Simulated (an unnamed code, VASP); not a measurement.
## SnPb: VASP beside the unnamed code

```
Sn Pb
1.0
     4.96533    0.00000    0.00000
    -2.48267    4.30010    0.00000
     0.00000    0.00000   28.00000
Sn Pb
1 1
Direct
  0.33333 0.66667 0.51488
  0.66667 0.33333 0.48512
```

Change from the starting cell: biaxial strain +0.040, atoms relaxed.

Alike in both runs: functional PBE; dispersion D3(BJ); k mesh 12 × 12 × 1; occupations gaussian, width 0.1 eV; no spin polarisation.

The unnamed code relaxed the structure, and its values are those at the end. VASP's run is a single point on that final structure, the one shown.

|  | VASP | unnamed code |
| --- | --- | --- |
| version | VASP 6.6.1 | unnamed code |
| potentials or method | VASP PAW PBE potentials, release 64 (Sn_d, Pb_d) | scalar-relativistic, plane waves, PAW |
| plane-wave cutoff (eV) | 520 | 420 |
| valence electrons in the cell | 28 | 28 |

```tsv
	VASP	unnamed code	unnamed code less VASP
gap on the k mesh at the Fermi level (eV)	none	none	-
rms of the force components (eV/Å)	0.001	0.004	+0.0026
work function, face that differs most (eV)	4.06	4.07	+0.007
```

A gap of «none» marks a metal or a gap that the smearing closes. The unnamed code warned: «stress_scf_threshold_loose».

The runs have no spin-orbit coupling, so splittings on Pb are missing.
